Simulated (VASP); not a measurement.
A run of VASP 6.6.1 is set up as follows.

The input INCAR:

```
SYSTEM = Zr2CCl2
PREC     = Accurate       ! precision mode
ENCUT    = 520            ! plane-wave cutoff, eV
EDIFF    = 1E-6           ! SCF threshold, eV
ISMEAR   = 0              ! smearing method
SIGMA    = 0.1            ! smearing width, eV
LREAL    = .False.        ! projectors in reciprocal space
LASPH    = .True.         ! aspherical terms in the spheres
NELM     = 100            ! most SCF steps
ALGO     = Fast           ! electronic algorithm
ISIF     = 2              ! what is computed and relaxed
LWAVE    = .False.        ! write WAVECAR
LCHARG   = .False.        ! write CHGCAR
LDIPOL   = .True.       
IDIPOL   = 3            
DIPOL    = 0.5 0.5 0.468
GGA      = PE             ! functional
IVDW     = 12             ! dispersion correction
NBANDS   = 29             ! bands
```

File KPOINTS:

```
regular mesh
0
Gamma
  12 12 1
  0 0 0
```

The input POSCAR:

```
Zr2CCl2
1.0
    3.4100000000      0.0000000000      0.0000000000
   -1.7050000000      2.9531466269      0.0000000000
    0.0000000000      0.0000000000     36.3616797528
Zr C Cl
2 1 2
Direct
    0.3333333333      0.6666666667      0.5009899765
    0.6666666667      0.3333333333      0.4340603355
    0.0000000000      0.0000000000      0.4675251560
    0.6666666667      0.3333333333      0.5511021530
    0.3333333333      0.6666666667      0.3839481590
```

Potentials or basis: VASP PAW PBE potentials, release 64 (Zr_sv, C, Cl).

Command:

```bash
$ cat potpaw_PBE.64/Zr_sv/POTCAR potpaw_PBE.64/C/POTCAR potpaw_PBE.64/Cl/POTCAR > POTCAR
$ mpirun -np 1 vasp_std > vasp.out
```

Question: Predict the dispersion energy per atom.

Answer: -0.284 eV.

Question: Predict the largest force.

Answer: 0.257 eV/Å.

Forces in eV/Å, atoms in the order of the input:
```
Zr   0.000  0.000 -0.207
Zr   0.000  0.000  0.207
C    0.000  0.000  0.000
Cl   0.000  0.000 -0.257
Cl   0.000  0.000  0.257
```

Cost: the PBE+D3(BJ) single point behind this (5 atoms in its input) took 9 min (wall time) on one MPI rank of Intel Xeon Platinum 8259CL (Skylake/Cascade Lake). The host was shared, so the time is rough.
